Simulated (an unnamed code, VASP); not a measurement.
# Mo2N: VASP beside the unnamed code, part 2 of 2

Aim: how closely do two programs agree when they are given the same cell, functional and k mesh? The cell is taken from a series of runs on this material, whose earlier steps may have relaxed, scaled, displaced or heated it; both programs get it as it stands.

VASP 6.6.1 and the unnamed code.

So far: The structure; VASP: zone-centre phonons, PBE.

### 3. The unnamed code: zone-centre phonons, PBE

Level of this step: the unnamed code beside VASP: Kohn-Sham DFT, plane waves, PBE (unnamed code).

The unnamed code runs on its PAW soft_1 files.

The same cell, functional, mesh and smearing now go to the unnamed code, which takes its cutoff from its data sets.

Input file input.yaml:

```yaml
crystal:
  lattice:
    - [2.717111079, 0.0, 0.0]
    - [-1.3585555395, 2.4258631126, 0.0]
    - [0.0, 0.0, 28.6]
  atoms:
    - { symbol: "N", position: [0.0, 0.0, 0.3496503497] }
    - { symbol: Mo, position: [0.3288244511, 0.6576489022, 0.3995350395] }
    - { symbol: Mo, position: [0.6711755489, 0.3423510978, 0.2997656599] }
  periodic: [true, true, false]
kpoints:
  mp_grid: { grid: [18, 18, 1] }
hamiltonian:
  xc: pbe
  pseudopotentials: { kind: paw, paw: { folder: soft_1 } }
scf:
  occupations: { method: methfessel_paxton, width: 0.2 }
output:
  eigenvalues: true
phonons:
  method: dfpt
```

Launch:

```
> dft run input.yaml --threads 4 --pin off --max-ram 16384MiB --backend cpu --events-out ev --progress --plain --runs-dir out
```

Numbers of over 12 decimals in the logs are rounded to 6 here.

The log of the run:

```text
Warning: crystal.symmetry: narrowed to the stabiliser of the run's FFT grids — unitary ops 4 → 2. A phonons.method: dfpt run fills in the rows of the dynamical matrix that it does not solve by its symmetry operations, which is exact only for operations that map its FFT grids onto themselves: filled in by any other, the frequencies could depend on the order in which like atoms are typed, or, by more than the grids' own error, on where the crystal sits among the grids' points. Excluded: 2 operations. The run can therefore solve more perturbations, solve them on more k-points, or both, and cost more. [rest of the remark cut]
Engine: dft, aarch64-unknown-linux-gnu
Pseudopotentials: kind: paw
Pseudopotential: N, paw, valence charge 5, recommended cutoff 420 eV (normal), soft_1/N.paw
Pseudopotential: Mo, paw, valence charge 14, recommended cutoff 420 eV (normal), soft_1/Mo.paw
Functional definition: PBE
  parameter kappa = 0.804
  parameter beta = 0.066725
  exchange = pbe_x(kappa = kappa, mu = beta*pi^2/3)
  correlation = pbe_c(beta = beta)
Crystal: 3 atoms, lattice volume = 188.512 Å³
Basis set: ecut = 420 eV, 3719 PW (Γ), exchange–correlation on 40×40×384 points (8 copies of the dense FFT grid, shifted against one another)
Bands: 21, of which v1, the nominal top of the filled ones, is band 17 counted from 1 (16 counted from 0)
Symmetry: 4 space group operations
k-points: 91 of 324 (irreducible under 2 space group operations, time reversal used)
Non-local potential: N, projectors of the file, l = 0: 2, l = 1: 2, l = 2: 1
Non-local potential: Mo, projectors of the file, l = 0: 3, l = 1: 2, l = 2: 2, l = 3: 1
PAW form: soft (Blöchl's): semilocal exchange-correlation on the pseudo side does not see the compensation charge
PAW one-centre angular grid: N, 110 points (default); XC on 64 Gauss nodes
PAW one-centre angular grid: Mo, 590 points (default); XC on 64 Gauss nodes
Initial density: superposition of atomic densities (neutral atoms: chi_scale 0, normalization atom)
Initial wavefunctions: pseudopotential atomic-orbital guess
Functional: x = pbe(κ = 0.804, μ = 0.219515), c = pbe(β = 0.066725)
SCF iter   1: F=—  HF=-10297.476984 eV  |F-HF|=—  |Δ(HF+E_count)|=         —  Δρ=7.79e-2  dr2=1.56e1  ethr=3.10e-3  ⟨swp⟩=11.6  Hψ=15668  notcnv=0
preconditioner: auto → LDOS  [metal: Δε(μ)=0.014 eV  Ē_g=8.053 eV  σ=0.200 eV  W_gap=0.06  n_scr=18 (ndim 8)  ℏωp=11.2 eV  f_vac=0.731  D(μ)=2.65/eV (n_scr^D=14)  β→1.0]
SCF iter   2: F=—  HF=-10294.307976 eV  |F-HF|=—  |Δ(HF+E_count)|=    3.17e0  S|Δr|=    0.00e0  Δρ=3.75e-2  dr2=2.12e0  ethr=3.10e-3  ⟨swp⟩=11.5  Hψ=24951  notcnv=0
automatic band count: the SCF goes on with 25 bands, as 21 were too few: they end inside the smearing window of the response
SCF iter   3: F=—  HF=-10293.896553 eV  |F-HF|=—  |Δ(HF+E_count)|=   4.11e-1  S|Δr|=    0.00e0  Δρ=8.52e-3  dr2=1.53e-1  ethr=3.10e-3  ⟨swp⟩=3.7  Hψ=6665  notcnv=0  defer=149
SCF iter   4: F=—  HF=-10293.864744 eV  |F-HF|=—  |Δ(HF+E_count)|=   3.18e-2  S|Δr|=    0.00e0  Δρ=1.67e-3  dr2=1.01e-2  ethr=4.63e-4  ⟨swp⟩=3.9  Hψ=5134  notcnv=0  defer=149
SCF iter   5: F=—  HF=-10293.864226 eV  |F-HF|=—  |Δ(HF+E_count)|=   5.18e-4  S|Δr|=    0.00e0  Δρ=5.63e-4  dr2=8.57e-4  ethr=3.05e-5  ⟨swp⟩=3.8  Hψ=4695  notcnv=0  defer=149
SCF iter   6: F=—  HF=-10293.864280 eV  |F-HF|=—  |Δ(HF+E_count)|=   5.43e-5  S|Δr|=    0.00e0  Δρ=1.72e-4  dr2=1.03e-4  ethr=2.60e-6  ⟨swp⟩=4.2  Hψ=5136  notcnv=0  defer=149
SCF iter   7: F=—  HF=-10293.864330 eV  |F-HF|=—  |Δ(HF+E_count)|=   5.00e-5  S|Δr|=    0.00e0  Δρ=5.39e-5  dr2=1.60e-5  ethr=3.11e-7  ⟨swp⟩=3.5  Hψ=4024  notcnv=0  defer=149
SCF iter   8: F=—  HF=-10293.864339 eV  |F-HF|=—  |Δ(HF+E_count)|=   8.31e-6  S|Δr|=    0.00e0  Δρ=1.21e-5  dr2=1.07e-6  ethr=4.86e-8  ⟨swp⟩=3.2  Hψ=3677  notcnv=0  defer=149
SCF iter   9: F=—  HF=-10293.864505 eV  |F-HF|=—  |Δ(HF+E_count)|=   1.66e-4  S|Δr|=    0.00e0  Δρ=4.47e-6  dr2=3.32e-8  ethr=3.26e-9  ⟨swp⟩=3.5  Hψ=4495  notcnv=0  defer=149
SCF iter  10: F=—  HF=-10293.864505 eV  |F-HF|=—  |Δ(HF+E_count)|=   1.63e-8  S|Δr|=    0.00e0  Δρ=8.97e-7  dr2=9.46e-10  ethr=1.01e-10  ⟨swp⟩=4.2  Hψ=5311  notcnv=0  defer=149
SCF iter  11: F=—  HF=-10293.864505 eV  |F-HF|=—  |Δ(HF+E_count)|=   1.04e-8  S|Δr|=    0.00e0  Δρ=1.79e-7  dr2=3.59e-11  ethr=2.87e-12  ⟨swp⟩=4.1  Hψ=5296  notcnv=0  defer=149
SCF iter  12: F=-10293.864505 eV  HF=-10293.864505 eV  |F-HF|=5.28e-11  |Δ(HF+E_count)|=  7.22e-10  S|Δr|=    0.00e0  Δρ=5.80e-8  dr2=8.72e-12  ethr=1.00e-12  ⟨swp⟩=25.5  Hψ=21757  notcnv=0
SCF 1 converged in 12 iterations: F = -10293.864505 eV  dr2 = 8.72e-12
  greatest PAW one-centre occupation: 0.999 electrons in one spin orbital (limit 2), on the Mo atom at site 2 (counted from 0), in its partial waves of l = 0
DFPT response loops at Γ: preconditioner auto → none (partly filled bands, converged f_vac=0.736); β = 0.50; Broyden in place of MSR1
SCF converged after 12 iterations
Stability not checked: this state was not tested for a lower state beside it, because cold or Methfessel-Paxton smearing, or corrected tetrahedra, fill the levels in a way that the test cannot read (fill_not_monotonic; see scf.lower_state_search)
Free energy (F): -10293.864505 eV
Harris-Foulkes:  -10293.864505 eV  (|F-HF|=5.28e-11)
Internal energy: -10293.862892 eV  (E = F + TS)
E sigma→0 (E₀):  -10293.864102 eV
Entropy (-TS):   -0.001613 eV (-0.538 meV/atom)
Fermi energy:    -5.108044 eV
--- Per-component energies (eV) ---
  E_band       = -926.694281
  E_kinetic    = 972.713817
  E_local      = -84667.003133  (includes V_loc(G=0)·N_el)
  E_nonlocal   = 333.257318
  E_hartree    = 41643.044339
  E_xc         = -409.887864
  E_vxc        = -512.120338  (∫ρ·V_xc dr)
  E_paw        = -6551.788492  (= ΣΔE_a)
  E_vpaw       = -339.632010  (= ΣTr[D̂ρ^β])
  E_aug_tail   = 0.000995  (compensation charges beyond the density's cutoff)
  E_ewald      = 38385.800129
  E_smearing   = -0.001613  (= −TS)
  E_closure    = 0.000000  (closes the sum)
  Σ components = -10293.864505   (vs F -10293.864505, Δ=0.00e0)
--- Band table (eV; the first three rows and the last of 91) ---
  k-point 0: bands = [... 13 lower, -6.5805, -6.1512, -6.1019, -5.9481, -5.6919, -4.9144, -4.3873, -4.0014, ... 4 higher]
  k-point 1: bands = [... 13 lower, -6.8314, -6.0915, -6.0436, -5.8478, -5.8016, -5.0014, -4.4562, -3.7502, ... 4 higher]
  k-point 2: bands = [... 13 lower, -7.2583, -6.3002, -6.0751, -5.7095, -5.5516, -4.9939, -4.5253, -3.6062, ... 4 higher]
  k-point 90: bands = [... 13 lower, -7.0567, -6.6110, -6.2496, -5.0790, -3.8601, -3.4597, -2.3487, -1.9950, ... 4 higher]
  ° read free of the cell's end (the report's vacuum.weakly_bound_levels)
--- Phonons (Γ-DFPT): 9 representative perturbations + reference, on 91 of 324 k-points (Σ response iterations 48) ---
  ASR residual: 7.554e-5 → 0.000e0 eV/Å²; symmetrization residual: 1.060e-5 eV/Å²
  The last average, over the group as it would stand without the narrowing to the FFT grids, took up to 8.667e-7 eV/Å² of the zone centre's force constants
  ASR residual per site (eV/Å²): 5.68e-5 7.54e-5 7.55e-5
  Γ frequencies (cm⁻¹): 0.00 0.00 0.00 111.63 127.63 196.09 300.73 304.01 569.18
  non-analytic LO–TO correction: not included (Born effective charges unavailable; polar crystals: no LO–TO splitting at Γ)
```

It took 2 min on 4 threads of Arm Neoverse V1, shared host; peak memory 1.3 GiB.

### 4. Differences

Known differences besides the potentials themselves: the unnamed code cuts the interaction across the vacuum, VASP repeats the sheet without a dipole correction; the cutoff is 420 eV in the unnamed code and 600 eV in VASP. Total energies have different zeros and are not compared.

Both answers:

```csv
quantity,unnamed code,VASP,difference
optical mode 1 (cm⁻¹),111.6,111.9,-0.27 %
optical mode 2 (cm⁻¹),127.6,127.8,-0.12 %
optical mode 3 (cm⁻¹),196.1,196.8,-0.35 %
optical mode 4 (cm⁻¹),300.7,302.0,-0.41 %
optical mode 5 (cm⁻¹),304.0,304.8,-0.27 %
optical mode 6 (cm⁻¹),569.2,571.0,-0.32 %
```

Modes are paired by rising frequency, not by their patterns, so a pair may set unlike modes beside each other; they are those without the splitting of longitudinal modes. Where the cell holds vacuum, a pressure given here is an average over it and none of the material.

### 5. Results

```yaml
r_m_s_difference_of_the_optical_zone_centre_modes_each_program_s_sorted_by_frequency_zone_centre_phonons_pbe: 1.0 cm⁻¹
```

What this shows: The r.m.s. difference of the optical zone-centre modes, each program's sorted by frequency is 1.0 cm⁻¹ (zone-centre phonons, PBE). Such differences can come from data sets, numerical settings and the points named under the comparisons, not from the functional's error against experiment.

[Lines on the potential files, build, host, timing and source positions are cut from VASP's logs without a mark.]

[Logs are printed without paths, hosts, clocks, repeated set-up lines and the standing remarks that a program may print on its own settings, such as how far it seeks lower states.]

[Hosts, paths, dates, database ids (printed as entryN), source tags and the programs' standing remarks are cut or masked in the printed files.]

[VASP runs that did not converge can be left out without a line of their own.]
